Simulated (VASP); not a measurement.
```
CELL_PARAMETERS angstrom
     -2.10122     2.10122     5.28222
      2.10122    -2.10122     5.28222
      2.10122     2.10122    -5.28222
ATOMIC_POSITIONS crystal
  Pr 0.00000 0.00000 0.00000
  Si 0.61014 0.61014 0.00000
  Si 0.38986 0.38986 0.00000
  Ag 0.75000 0.25000 0.50000
  Ag 0.25000 0.75000 0.50000
```

Method: PBEsol GGA, VASP's PBE PAW potentials (set 64) (plane waves; VASP). Numerical set-up: 480 eV cut-off, 10×10×10 Γ-centred mesh, first-order Methfessel-Paxton smearing of 0.10 eV, potentials Pr_3 Si Ag.

The 4f electrons are frozen in the core of the lanthanide potential, so 4f levels, which can set the real gap, and their magnetism are missing.

Each row applies one change to this cell, which was relaxed at other settings and keeps the small stress of the first row; at a fixed cut-off the stress holds a Pulay part, so it need not integrate to ΔE exactly. Stress is in GPa, positive when the cell is compressed.

| change | ΔE (meV/atom) | σxx | σyy | σzz | largest shear component, with its sign (GPa) | largest force (eV/Å) |
|---|---|---|---|---|---|---|
| none | 0.0 | 0.25 | 0.25 | 0.30 | 0.00 | 0.058 |
| atom 5 (Ag) moved by 0.200 Å along x | 25.3 | 1.45 | 0.85 | 1.02 | 1.16 | 1.316 |
| atom 3 (Si) moved by 0.150 Å along z | 32.9 | -0.91 | -0.91 | 4.81 | 0.00 | 2.282 |
| isotropic strain of -4.0 % | 111.6 | 17.80 | 17.80 | 19.37 | 0.00 | 0.007 |
| uniaxial strain of -3.0 % along z | 12.6 | 2.67 | 2.67 | 7.04 | 0.00 | 0.467 |
| biaxial strain of +1.5 % in the xy plane with the ions relaxed | 4.9 | -3.06 | -3.06 | -2.05 | 0.00 | 0.000 |
| biaxial strain of +0.5 % in the xy plane with the ions relaxed | 0.3 | -0.87 | -0.87 | -0.59 | 0.00 | 0.003 |
| biaxial strain of -4.0 % in the xz plane | 59.4 | 13.34 | 6.88 | 14.25 | 0.00 | 0.296 |

Failed runs are left out, and for metals the shear rows, which the mesh's noise covers.

The structure comes from a computed database's Ag2PrSi2 entry (I4/mmm); how it stands against other phases isn't given here. The electron count is odd and the run is not spin-polarised, which forces a metal.
